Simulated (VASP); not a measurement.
# ScGe2 in VASP: single point with PBEsol

Aim: the single point of ScGe2 with PBEsol.

Program: VASP 6.6.1. These are calculated values, not measurements. Logs are shortened: lines on timing, memory, paths and dates and some standing lists are left out, and cuts for length are marked.

**1. The cell of the first run**

The typed cell holds 3 atoms: a = 3.786 Å, b = 3.786 Å, c = 4.004 Å, α = 90.00°, β = 90.00°, γ = 60.00°.

**2. Single point, PBEsol**

INCAR

```
PREC = Accurate ; ENCUT = 500
EDIFF = 1E-6 ; ISMEAR = -1
SIGMA = 0.0161 ; LREAL = F
LASPH = T ; NELM = 120
ALGO = Normal ; ISIF = 2
LWAVE = F ; LCHARG = T
GGA = PS ; LELF = T
LVHAR = T ; NBANDS = 26
GGA_COMPAT = F
```

KPOINTS

```
Automatic mesh
0
Gamma
  8 8 6
```

POSCAR

```
ScGe2
1.0
    1.8931520000      3.2790320000      0.0000000000
   -1.8931520000      3.2790320000      0.0000000000
    0.0000000000      0.0000000000      4.0035500000
Sc Ge
1 2
Direct
    0.0000000000      0.0000000000      0.0000000000
    0.3333000000      0.3334000000      0.5000000000
    0.6666000000      0.6667000000      0.5000000000
```

Potentials or basis: VASP PAW PBE potentials, release 64 (Sc_sv, Ge_d).

Command:

```bash
$ cat potpaw_PBE.64/Sc_sv/POTCAR potpaw_PBE.64/Ge_d/POTCAR > POTCAR
$ mpirun -np 1 vasp_std > vasp.out
```

OUTCAR:

```text
PREC = Accurate
   ENCUT = 500
   EDIFF = 1E-6
   ISMEAR = -1
   LREAL = F
   LASPH = T
   NELM = 120
   ISIF = 2
   GGA = PS

 ion  position               nearest neighbor table
   1  0.000  0.000  0.000-   3 2.96   3 2.96   2 2.96   2 2.96   2 2.96   3 2.96   2 2.96   3 2.96
                             3 2.96   3 2.96   2 2.96   2 2.96
   2  0.333  0.333  0.500-   3 2.19   3 2.19   3 2.19   1 2.96   1 2.96   1 2.96   1 2.96   1 2.96
                             1 2.96
   3  0.667  0.667  0.500-   2 2.19   2 2.19   2 2.19   1 2.96   1 2.96   1 2.96   1 2.96   1 2.96
                             1 2.96

  LATTYP: Found a hexagonal cell.
 ALAT       =     3.7863010118
 C/A-ratio  =     1.0573776325

  Lattice vectors:

 A1 = (   1.8931520000,  -3.2790320000,   0.0000000000)
 A2 = (   1.8931520000,   3.2790320000,   0.0000000000)
 A3 = (   0.0000000000,   0.0000000000,   4.0035500000)

Analysis of symmetry for initial positions (statically):
=====================================================================
 Subroutine PRICEL returns:
 Original cell was already a primitive cell.

 Routine SETGRP: Setting up the symmetry group for a
 hexagonal supercell.

 Subroutine GETGRP returns: Found  4 space group operations
 (whereof  4 operations were pure point group operations)
 out of a pool of 24 trial point group operations.

The static configuration has the point symmetry C_2v.

Analysis of symmetry for dynamics (positions and initial velocities):
=====================================================================
 Subroutine PRICEL returns:
 Original cell was already a primitive cell.

 Routine SETGRP: Setting up the symmetry group for a
 hexagonal supercell.

 Subroutine GETGRP returns: Found  4 space group operations
 (whereof  4 operations were pure point group operations)
 out of a pool of 24 trial point group operations.

The dynamic configuration has the point symmetry C_2v.

 Subroutine INISYM returns: Found  4 space group operations
 (whereof  4 operations are pure point group operations),
 and found     1 'primitive' translations

----------------------------------------------------------------------------------------

                                     Primitive cell

  volume of cell :      49.7057

  direct lattice vectors                    reciprocal lattice vectors
     1.893152000  3.279032000  0.000000000     0.264109802  0.152484026  0.000000000
[... 84 lines left out ...]
   LSORBIT =      F    spin-orbit coupling
   LASPH  =      T    aspherical Exc in radial PAW
   ENCUT  =  500.0 eV  36.75 Ry    6.06 a.u.   6.90  6.90  7.30*2*pi/ulx,y,z
   NELM   =    120;   NELMIN=  2; NELMDL= -5     # of ELM steps
   EDIFF  = 0.1E-05   stopping-criterion for ELM
   LREAL  =      F    real-space projection
   EDIFFG = 0.1E-04   stopping-criterion for IOM
   NSW    =      0    number of steps for IOM
   IBRION =     -1    ionic relax: 0-MD 1-quasi-New 2-CG
   NFREE  =      0    steps in history (QN), initial steepest desc. (CG)
   ISIF   =      2    stress and relaxation
   ISYM   =      2    0-nonsym 1-usesym 2-fastsym
   POTIM  = 0.5000    time-step for ionic-motion
   TEBEG  =    0.0;   TEEND  =   0.0 temperature during run
   PSTRESS=    0.0 pullay stress
   NELECT =      39.0000    total number of electrons
   NUPDOWN=      -1.0000    fix difference up-down
   EMIN   =  10.00;   EMAX   =-10.00  energy-range for DOS
   EFERMI =   0.00;   METHOD = LEGACY
   ISMEAR =    -1;   SIGMA  =   0.02  broadening in eV -4-tet -1-fermi 0-gaus
   EFERMI_NEDOS =   21; number of points for ismear=-14 and -15
   IALGO  =     38    algorithm
   IMIX   =      4    mixing-type and parameters
     AMIX     =   0.40;   BMIX     =  1.00
     AMIX_MAG =   1.60;   BMIX_MAG =  1.00
  volume/ion in A,a.u.               =      16.57       111.81
  Fermi-wavevector in a.u.,A,eV,Ry     =   1.509944  2.853381 31.020352  2.279932
  Thomas-Fermi vector in A             =   2.620199
   LORBIT       =      0    0 simple, 1 ext, 2 COOP (PROOUT), +10 PAW based schemes
   GGA     = PS    functional components
   LHFCALC =     F    Hartree Fock is set to
   AEXX    =    0.0000 exact exchange contribution
   IVDW    =     0    specifies the selected vdW correction
   LEPSILON=     F    determine dielectric tensor
   LRPA    =     F    only Hartree local field effects (RPA)
 non-spin polarized calculation
  energy-cutoff  :      500.00
  volume of cell :       49.71
 maximum number of plane-waves:      1283
   NGX = 13   NGY = 13   NGZ = 15

 number of electron      38.9999992 magnetization

 Free energy of the ion-electron system (eV)
  ---------------------------------------------------
  ext. energy  EPLUGINS =         0.00000000
  ---------------------------------------------------
  free energy    TOTEN  =       -16.13244643 eV

  energy without entropy =      -16.13084331  energy(sigma->0) =      -16.13164487

 E-fermi :   8.3095     XC(G=0): -11.8378

 val. band max:        8.2577169711   @ k =   0.3750   0.5000   0.3333
 cond. band min:       8.3142469919   @ k =   0.1250   0.1250   0.3333
 fundamental gap:      0.0565300208
 Fermi energy:         8.3094847466

 k-point     1 :       0.0000    0.0000    0.0000
  band No.  band energies     occupation
      1     -41.5354      2.00000
      2     -20.3176      2.00000
      3     -20.2650      2.00000
      4     -20.2650      2.00000
      5     -17.4554      2.00000
      6     -17.4552      2.00000
[... 685 lines left out ...]
     25      10.7587      0.00000
     26      11.9153      0.00000

 [... further k-points ...]

------------------------ aborting loop because EDIFF is reached ----------------------------------------

  FORCE on cell =-STRESS in cart. coord.  units (eV):
  Direction    XX          YY          ZZ          XY          YZ          ZX
  --------------------------------------------------------------------------------------
  -------------------------------------------------------------------------------------
  Total       10.9743115     10.9861952     -0.9848729      0.0000000      0.0000000      0.0000000
  in kB      353.7378025    354.1208534    -31.7456624      0.0000000      0.0000000      0.0000000
  external PRESSURE =     225.3709978 kB  Pullay stress =       0.0000000 kB

 VOLUME and BASIS-vectors are now :
 -----------------------------------------------------------------------------
  energy-cutoff  :      500.00
  volume of cell :       49.71
      direct lattice vectors                 reciprocal lattice vectors
     1.893152000  3.279032000  0.000000000     0.264109802  0.152484026  0.000000000
    -1.893152000  3.279032000  0.000000000    -0.264109802  0.152484026  0.000000000
     0.000000000  0.000000000  4.003550000     0.000000000  0.000000000  0.249778322

 POSITION                                       TOTAL-FORCE (eV/Angst)
 -----------------------------------------------------------------------------------
      0.00000      0.00000      0.00000        -0.000444      0.000000      0.000000
     -0.00019      2.18613      2.00177         0.000222     -0.005155      0.000000
     -0.00019      4.37193      2.00177         0.000222      0.005155      0.000000
 -----------------------------------------------------------------------------------
    total drift:                                0.000010      0.000000     -0.000000

  FREE ENERGIE OF THE ION-ELECTRON SYSTEM (eV)
  ---------------------------------------------------
  free  energy   TOTEN  =       -16.1324464349 eV

  energy  without entropy=      -16.1308433134  energy(sigma->0) =      -16.13164487
```

stdout:

```text
POSCAR found type information on POSCAR ScGe
 POSCAR found :  2 types and       3 ions
 scaLAPACK will be used
 -----------------------------------------------------------------------------
|                                                                             |
|                                                                             |
|     You enforced a specific xc type in the INCAR file but a different       |
|     I HOPE YOU KNOW WHAT YOU ARE DOING!                                     |
|                                                                             |
 -----------------------------------------------------------------------------

 LDA part: xc-table for (Slater+PW92), standard interpolation
 POSCAR, INCAR and KPOINTS ok, starting setup
 FFT: planning ... GRIDC
 FFT: planning ... GRID_SOFT
 FFT: planning ... GRID
 WAVECAR not read
 entering main loop
```

Wall time 83 s (1 thread of Intel Xeon 8481C, shared host); peak memory 0.23 GiB.

What came out:

```
Free energy            : -16.1324 eV
Pressure               : 22.5 GPa
Largest force          : 0.005 eV/Å
Band gap on the k mesh : zero (an odd number of electrons rules out a gap without spin polarisation)
```

Forces on the atoms (eV/Å):
```
Sc   0.000  0.000  0.000
Ge   0.000 -0.005  0.000
Ge   0.000  0.005  0.000
```

Caveat: the stress differs along the axes, from -3 to 35 GPa; the PAW data sets were made with another functional, which shifts forces and pressure a little; an odd number of electrons without spin polarisation forces a metal; a magnetic or distorted state may lie lower.

The gap in the log of VASP goes by the Fermi energy; the results here count the filled bands.